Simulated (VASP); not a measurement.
All values below come from PBE GGA with D4 dispersion, VASP's PBE PAW potentials (set 64) (plane waves; VASP).

Input for VASP

File KPOINTS:
```
k-points along high-symmetry lines
15
Line-mode
Reciprocal
  0.000000   0.000000   0.000000 ! GAMMA
  0.500000   0.000000   0.500000 ! X

  0.500000   0.000000   0.500000 ! X
  0.625000   0.250000   0.625000 ! U

  0.375000   0.375000   0.750000 ! K
  0.000000   0.000000   0.000000 ! GAMMA

  0.000000   0.000000   0.000000 ! GAMMA
  0.500000   0.500000   0.500000 ! L

  0.500000   0.500000   0.500000 ! L
  0.500000   0.250000   0.750000 ! W

  0.500000   0.250000   0.750000 ! W
  0.500000   0.000000   0.500000 ! X
```

### POSCAR
```
TaC
3.1531990
  0.0000000000   0.7071068426   0.7071068426
  0.7071068426   0.0000000000   0.7071068426
  0.7071068426   0.7071068426   0.0000000000
Ta C
1 1
Direct
  0.0000000000   0.0000000000   0.0000000000
  0.5000000000   0.5000000000   0.5000000000
```

INCAR:
```
ALGO  =  Normal
EDIFF  =  1E-7
ENCUT  =  520
GGA  =  PE
ICHARG  =  11
ISMEAR  =  0
IVDW  =  13
LASPH  =  .True.
LCHARG  =  .False.
LMAXMIX  =  6
LORBIT  =  11
LREAL  =  .False.
LWAVE  =  .False.
NELM  =  100
PREC  =  Accurate
SIGMA  =  0.05
SYSTEM  =  TaC
```

POTCAR, in this order: Ta_pv C (PBE.64 set). Program: vasp_std. Read from the step before: CHGCAR.

The resulting files:

OUTCAR:
```
 ion  position               nearest neighbor table
   1  0.000  0.000  0.000-   2 2.23   2 2.23   2 2.23   2 2.23   2 2.23   2 2.23
   2  0.500  0.500  0.500-   1 2.23   1 2.23   1 2.23   1 2.23   1 2.23   1 2.23
  LATTYP: Found a face centered cubic cell.
 ALAT       =     4.4592971778
 Subroutine PRICEL returns:
 Original cell was already a primitive cell.
 Subroutine GETGRP returns: Found 48 space group operations
The static configuration has the point symmetry O_h .
The dynamic configuration has the point symmetry O_h .
 Subroutine INISYM returns: Found 48 space group operations
   k-points           NKPTS =     90   k-points in BZ     NKDIM =     90   number of bands    NBANDS=     11
   number of dos      NEDOS =    301   number of ions     NIONS =      2
   total plane-waves  NPLWV =  13824
   dimension x,y,z NGX =    24 NGY =   24 NGZ =   24
   dimension x,y,z NGXF=    48 NGYF=   48 NGZF=   48
   ions per type =               1   1
   PREC   = accura    normal or accurate (medium, high low for compatibility)
   ISTART =      0    job   : 0-new  1-cont  2-samecut
   ICHARG =     11    charge: 1-file 2-atom 10-const
   ISPIN  =      1    spin polarized calculation?
   LNONCOLLINEAR =      F non collinear calculations
   LSORBIT =      F    spin-orbit coupling
   INIWAV =      1    electr: 0-lowe 1-rand  2-diag
   ENCUT  =  520.0 eV  38.22 Ry    6.18 a.u.   5.86  5.86  5.86*2*pi/ulx,y,z
   NELM   =    100;   NELMIN=  2; NELMDL= -5     # of ELM steps
   EDIFF  = 0.1E-06   stopping-criterion for ELM
   LREAL  =      F    real-space projection
   NLSPLINE    = F    spline interpolate recip. space projectors
   LMAXMIX     =    6 max onsite mixed and CHGCAR
   VOSKOWN=      0    Vosko Wilk Nusair interpolation
   EDIFFG = 0.1E-05   stopping-criterion for IOM
   NSW    =      0    number of steps for IOM
   NBLOCK =      1;   KBLOCK =      1    inner block; outer block
   IBRION =     -1    ionic relax: 0-MD 1-quasi-New 2-CG
   NFREE  =      0    steps in history (QN), initial steepest desc. (CG)
   ISIF   =      2    stress and relaxation
   ISYM   =      2    0-nonsym 1-usesym 2-fastsym
   TEIN   =    0.0    initial temperature
   TEBEG  =    0.0;   TEEND  =   0.0 temperature during run
...
```

**OSZICAR**
```
       N       E                     dE             d eps       ncg     rms          rms(c)
DAV:   1     0.794156021991E+02    0.79416E+02   -0.84721E+03  1980   0.134E+03
DAV:   2    -0.163135925814E+02   -0.95729E+02   -0.91141E+02  2335   0.313E+02
DAV:   3    -0.191739493160E+02   -0.28604E+01   -0.27425E+01  2511   0.467E+01
DAV:   4    -0.192481001491E+02   -0.74151E-01   -0.69098E-01  2390   0.549E+00
DAV:   5    -0.192500256267E+02   -0.19255E-02   -0.19018E-02  2565   0.621E-01
DAV:   6    -0.192500488747E+02   -0.23248E-04   -0.23247E-04  2421   0.721E-02
DAV:   7    -0.192500495541E+02   -0.67942E-06   -0.67969E-06  2506   0.996E-03
DAV:   8    -0.192500495809E+02   -0.26777E-07   -0.26511E-07  1901   0.167E-03
   1 F= -.19843121E+02 E0= -.19842682E+02  d E =-.876911E-03
```

### OUTCAR
```
 val. band max:        7.6705699368   @ k =   0.0357   0.0357   0.0357

 cond. band min:       7.7294538251   @ k =   0.5000   0.1250   0.6250



 k-point     1 :       0.0000    0.0000    0.0000
  band No.  band energies     occupation
      1     -26.7087      2.00000
      2     -26.7087      2.00000
      3     -26.7087      2.00000
      4      -6.4321      2.00000
      5       7.0402      2.00000
      6       7.0402      2.00000
      7       7.0402      2.00000
      8       7.8888      0.00000
      9       7.8888      0.00000
     10       7.8888      0.00000
     11       9.0198      0.00000

 k-point     2 :       0.0357    0.0000    0.0357
  band No.  band energies     occupation
      1     -26.7176      2.00000
      2     -26.7119      2.00000
      3     -26.7119      2.00000
      4      -6.3840      2.00000
      5       6.8710      2.00000
      6       6.8710      2.00000
      7       6.9788      2.00000
      8       7.1884      2.00000
      9       8.1235      0.00000
     10       8.1235      0.00000
     11       9.0402      0.00000

 k-point     3 :       0.0714    0.0000    0.0714
  band No.  band energies     occupation
      1     -26.7435      2.00000
      2     -26.7211      2.00000
      3     -26.7211      2.00000
      4      -6.2426      2.00000
      5       6.1573      2.00000
      6       6.5858      2.00000
      7       6.5858      2.00000
      8       6.8038      2.00000
      9       8.6020      0.00000
     10       8.6020      0.00000
     11       9.1009      0.00000

 k-point     4 :       0.1071    0.0000    0.1071
  band No.  band energies     occupation
      1     -26.7847      2.00000
      2     -26.7359      2.00000
      3     -26.7359      2.00000
      4      -6.0165      2.00000
      5       5.1584      2.00000
      6       6.3306      2.00000
      7       6.3306      2.00000
      8       6.5389      2.00000
      9       9.1693      0.00000
     10       9.1693      0.00000
...
```

The density is held fixed in this step, so its total energy and stress have no physical meaning. Unless said otherwise, spin-orbit coupling is left out, though it shifts the bands of the heavy elements here.

The compound is TaC in the rock salt structure. It was relaxed first. The electron count is odd and the run is not spin-polarised, which forces a metal.
